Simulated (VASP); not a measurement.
Method: PBE GGA, VASP's PBE PAW potentials (set 64) (plane waves; VASP).

VASP input:

File POSCAR:
```
BAs
3.3828760
  0.0000000000   0.7071067604   0.7071067604
  0.7071067604   0.0000000000   0.7071067604
  0.7071067604   0.7071067604   0.0000000000
B As
1 1
Direct
  0.0000000000   0.0000000000   0.0000000000
  0.2500000000   0.2500000000   0.2500000000
```

**KPOINTS**
```
Automatic mesh
0
Gamma
10 10 10
0 0 0
```

INCAR:
```
ALGO  =  Normal
EDIFF  =  1E-8
ENCUT  =  520
GGA  =  PE
ISMEAR  =  0
LASPH  =  .TRUE.
LCHARG  =  .FALSE.
LEPSILON  =  .TRUE.
LMAXMIX  =  4
LREAL  =  .FALSE.
LWAVE  =  .FALSE.
NELM  =  100
PREC  =  Accurate
SIGMA  =  0.01
SYSTEM  =  BAs
```

POTCAR, in this order: B As (PBE.64 set). Program: vasp_std.

Output of the run:

OUTCAR:
```


 HEAD OF MICROSCOPIC STATIC DIELECTRIC TENSOR (INDEPENDENT PARTICLE, excluding Hartree and local field effects)
 ------------------------------------------------------
          10.191628     0.000000    -0.000000
          -0.000000    10.191628     0.000000
           0.000000     0.000000    10.191628
 ------------------------------------------------------

 MACROSCOPIC STATIC DIELECTRIC TENSOR (including local field effects in DFT)
 ------------------------------------------------------
           9.895421     0.000000     0.000000
          -0.000000     9.895421     0.000000
           0.000000     0.000000     9.895421
 ------------------------------------------------------

 PIEZOELECTRIC TENSOR (including local field effects)  for field in x, y, z        (e  Angst)
          XX          YY          ZZ          XY          YZ          ZX
  --------------------------------------------------------------------------------
  x    -0.00000     0.00000    -0.00000     0.00000     0.15175     0.00000
  y     0.00000    -0.00000     0.00000     0.00000     0.00000     0.15175
  z     0.00000     0.00000     0.00000     0.15175     0.00000     0.00000

 PIEZOELECTRIC TENSOR (including local field effects)  for field in x, y, z        (C/m^2)
          XX          YY          ZZ          XY          YZ          ZX
  --------------------------------------------------------------------------------
  x    -0.00000     0.00000    -0.00000     0.00000     0.08882     0.00000
  y     0.00000    -0.00000     0.00000     0.00000     0.00000     0.08882
  z     0.00000     0.00000     0.00000     0.08882     0.00000     0.00000

 BORN EFFECTIVE CHARGES (including local field effects) (in |e|, cummulative output)
 ---------------------------------------------------------------------------------
 ion    1
    1    -0.51872    -0.00000     0.00000
    2    -0.00000    -0.51872    -0.00000
    3     0.00000     0.00000    -0.51872
 ion    2
    1     0.51872     0.00000    -0.00000
    2     0.00000     0.51872     0.00000
    3    -0.00000    -0.00000     0.51872
```
(Selected blocks of OUTCAR.)

File OUTCAR:
```
 val. band max:        6.0770207672   @ k =   0.0000   0.0000   0.0000

 cond. band min:       7.2571839146   @ k =   0.4000   0.4000   0.0000


 Fermi energy:         6.1165417822

 k-point     1 :       0.0000    0.0000    0.0000
  band No.  band energies     occupation
      1      -9.2835      2.00000
      2       6.0770      2.00000
      3       6.0770      2.00000
      4       6.0770      2.00000
      5       9.3479      0.00000
      6       9.3479      0.00000
      7       9.3479      0.00000
      8      10.7071      0.00000

 k-point     2 :       0.1000    0.0000    0.0000
  band No.  band energies     occupation
      1      -9.1200      2.00000
      2       4.6843      2.00000
      3       5.7769      2.00000
      4       5.7769      2.00000
      5       9.4858      0.00000
      6       9.7433      0.00000
      7       9.7433      0.00000
      8      11.5892      0.00000

 k-point     3 :       0.2000    0.0000    0.0000
  band No.  band energies     occupation
      1      -8.6378      2.00000
      2       2.3262      2.00000
      3       5.2048      2.00000
      4       5.2048      2.00000
      5       9.2637      0.00000
      6      10.4579      0.00000
      7      10.4579      0.00000
      8      13.2223      0.00000

 k-point     4 :       0.3000    0.0000    0.0000
  band No.  band energies     occupation
      1      -7.8734      2.00000
      2       0.0430      2.00000
      3       4.6985      2.00000
      4       4.6985      2.00000
      5       8.9894      0.00000
      6      10.8610      0.00000
      7      10.8610      0.00000
      8      14.4992      0.00000

 k-point     5 :       0.4000    0.0000    0.0000
  band No.  band energies     occupation
      1      -6.9600      2.00000
      2      -1.8240      2.00000
      3       4.3736      2.00000
      4       4.3736      2.00000
      5       8.8057      0.00000
      6      10.8897      0.00000
      7      10.8897      0.00000
...
```

The compound is BAs in the zinc blende structure. This cell is one point of a volume scan, at 0.98 of the reference volume.
